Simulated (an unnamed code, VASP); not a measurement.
# MgBr2 in VASP and in the unnamed code

File INCAR:

```
SYSTEM = MgBr2
  PREC = Accurate
  ENCUT = 520
  EDIFF = 1E-6
  ISMEAR = 0
  SIGMA = 0.02
  LREAL = .FALSE.
  LASPH = .TRUE.
  NELM = 100
  ALGO = Normal
  ISIF = 2
  LWAVE = .FALSE.
  LCHARG = .FALSE.
  LDIPOL = .TRUE.
  IDIPOL = 3
  DIPOL = 0.5 0.5 0.500
  GGA = PE
  IVDW = 12
  NBANDS = 15
```

KPOINTS

```
regular mesh
0
G
  9 9 1
  0 0 0
```

Contents of POSCAR:

```
MgBr2
1.0
    3.7240024052      0.0000000000      0.0000000000
   -1.8620012026      3.2250806867      0.0000000000
    0.0000000000      0.0000000000     32.0000000000
Mg Br
1 2
Direct
    0.0000000000      0.0000000000      0.5000000000
    0.3333333333      0.6666666667      0.5522291936
    0.3333333333      0.6666666667      0.4477708064
```

Input for the unnamed code:

```yaml
crystal:
  lattice:
    - [3.7240024052, 0.0, 0.0]
    - [-1.8620012026, 3.2250806867, 0.0]
    - [0.0, 0.0, 32.0]
  atoms:
    - { symbol: Mg, position: [0.0, 0.0, 0.5] }
    - { symbol: Br, position: [0.3333333333, 0.6666666667, 0.5522291936] }
    - { symbol: Br, position: [0.3333333333, 0.6666666667, 0.4477708064] }
  periodic: [true, true, false]
basis:
  ecutwfc: 420
kpoints:
  mp_grid: { grid: [9, 9, 1] }
  band_path:
    path:
      - [0, 0, 0]
      - [0.5, 0, 0]
      - [0.333333333333, 0.333333333333, 0]
      - [0, 0, 0]
    npoints: 16
hamiltonian:
  xc: pbe
  dispersion: d3bj
scf:
  occupations: { method: gaussian, width: 0.02 }
output:
  forces: true
  stress: true
  eigenvalues: true
  populations: true
  dos: { projected: true, de: 0.02, nscf_kmesh: { grid: [18, 18, 1] } }
  bader: true
```

Alike in both runs: task single point; functional PBE; dispersion D3(BJ); k mesh 9 × 9 × 1; occupations gaussian, width 0.02 eV; no spin polarisation.

```csv
,VASP,unnamed code
version,VASP 6.6.1,unnamed code
potentials or method,"VASP PAW PBE potentials, release 64 (Mg, Br)","scalar-relativistic, plane waves, PAW"
plane-wave cutoff (eV),520,420
valence electrons in the cell,16,24
```

VASP gave:

* gap on the k mesh at the Fermi level (eV): 3.82
* least direct gap on the mesh (eV): 3.82
* rms of the force components (eV/Å): 0.007
* dispersion energy (meV/atom): -198.2

Task: Which values does the unnamed code return?

Result: gap on the k mesh at the Fermi level (eV): 3.83; least direct gap on the mesh (eV): 3.83; rms of the force components (eV/Å): 0.000; dispersion energy (meV/atom): -198.1.

Atom by atom the forces differ by 0.007 eV/Å (rms over components). The functional is the same, so the differences come from potentials, cutoffs and numerics. The two sets of potentials don't hold the same shells in valence.

A hybrid or GW would open this gap; PBE tends to underestimate it.
